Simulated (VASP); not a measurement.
Output of a VASP run:

### OSZICAR
```
       N       E                     dE             d eps       ncg     rms          rms(c)
DAV:   1     0.481663819308E+02    0.48166E+02   -0.80615E+03  1128   0.125E+03
DAV:   2    -0.132257027914E+02   -0.61392E+02   -0.57432E+02  1400   0.221E+02
DAV:   3    -0.162553782611E+02   -0.30297E+01   -0.29879E+01  1624   0.377E+01
DAV:   4    -0.163623214053E+02   -0.10694E+00   -0.10681E+00  1616   0.716E+00
DAV:   5    -0.163645348033E+02   -0.22134E-02   -0.22132E-02  1588   0.876E-01    0.281E+01
DAV:   6    -0.151804041021E+02    0.11841E+01   -0.28256E+00  1324   0.933E+00    0.212E+01
DAV:   7    -0.151410051883E+02    0.39399E-01   -0.83500E-01  1740   0.538E+00    0.829E+00
DAV:   8    -0.151324528848E+02    0.85523E-02   -0.14278E-01  1300   0.234E+00    0.469E-01
DAV:   9    -0.151300740424E+02    0.23788E-02   -0.18475E-02  1384   0.781E-01    0.230E-01
DAV:  10    -0.151299178582E+02    0.15618E-03   -0.96172E-04  1372   0.283E-01    0.231E-01
DAV:  11    -0.151299429485E+02   -0.25090E-04   -0.13465E-04  1676   0.103E-01    0.630E-02
DAV:  12    -0.151299407466E+02    0.22019E-05   -0.55400E-06  1368   0.212E-02    0.325E-02
DAV:  13    -0.151299394945E+02    0.12522E-05   -0.35388E-06  1388   0.167E-02    0.244E-03
DAV:  14    -0.151299395053E+02   -0.10787E-07   -0.83911E-08   796   0.266E-03
   1 F= -.15129940E+02 E0= -.15129922E+02  d E =-.519883E-04
```

**OUTCAR**
```
------------------------ aborting loop because EDIFF is reached ----------------------------------------
  FORCE on cell =-STRESS in cart. coord.  units (eV):
  Direction    XX          YY          ZZ          XY          YZ          ZX
  --------------------------------------------------------------------------------------
  Total       -0.1559561     -0.1559561     -0.1559561      0.0000000      0.0000000     -0.0000000
  in kB       -5.4500992     -5.4500992     -5.4500992      0.0000000      0.0000000     -0.0000000
  external PRESSURE =      -5.4500992 kB  Pullay stress =       0.0000000 kB
  volume of cell :       45.85
      direct lattice vectors                 reciprocal lattice vectors
     0.000000000  2.840705000  2.840705000    -0.176012645  0.176012645  0.176012645
     2.840705000  0.000000000  2.840705000     0.176012645 -0.176012645  0.176012645
     2.840705000  2.840705000  0.000000000     0.176012645  0.176012645 -0.176012645
 POSITION                                       TOTAL-FORCE (eV/Angst)
 -----------------------------------------------------------------------------------
      0.00000      0.00000      0.00000         0.000000      0.000000      0.000000
      2.84070      2.84070      2.84070        -0.000000     -0.000000     -0.000000
 -----------------------------------------------------------------------------------
    total drift:                               -0.000000      0.000000      0.000000
  FREE ENERGIE OF THE ION-ELECTRON SYSTEM (eV)
  ---------------------------------------------------
  free  energy   TOTEN  =       -15.1299395053 eV

  energy  without entropy=      -15.1298875170  energy(sigma->0) =      -15.12992218
```
(Selected blocks of OUTCAR.)

File POSCAR:
```
YP
1
    0.0000000000     2.8407050000     2.8407050000
    2.8407050000     0.0000000000     2.8407050000
    2.8407050000     2.8407050000     0.0000000000
Y P
1 1
Direct
  0.0000000000   0.0000000000   0.0000000000
  0.5000000000   0.5000000000   0.5000000000
```

**Question.** Reconstruct the remaining input files.

**Answer.** Several could match; the one computed here: the input of the run itself, PBE GGA, plane waves, VASP's PBE PAW potentials (set 64).

### INCAR
```
GGA = PE
ISMEAR = 1   # Methfessel-Paxton
NELM = 100
LMAXMIX = 4   # l cut-off of mixed one-centre charges
ISIF = 2   # forces and stress, cell fixed
SYSTEM = YP
LREAL = .False.   # projection in real space or not
ENCUT = 520
SIGMA = 0.1   # width (eV)
LASPH = .True.   # aspherical one-centre terms
ALGO = Normal
LCHARG = .False.
PREC = Accurate
LWAVE = .False.
EDIFF = 1E-6   # SCF stop (eV)
```

### KPOINTS
```
Automatic mesh
0
Gamma
10 10 10
0 0 0
```

POTCAR, in this order: Y_sv P (PBE.64 set). Program: vasp_std.

The structure comes from a computed database's YP entry (Fm-3m); how it stands against other phases isn't given here. The cell was not relaxed at this level. The run is one of a series of settings (ENCUT = 520 against the base run), some of them coarse on purpose.
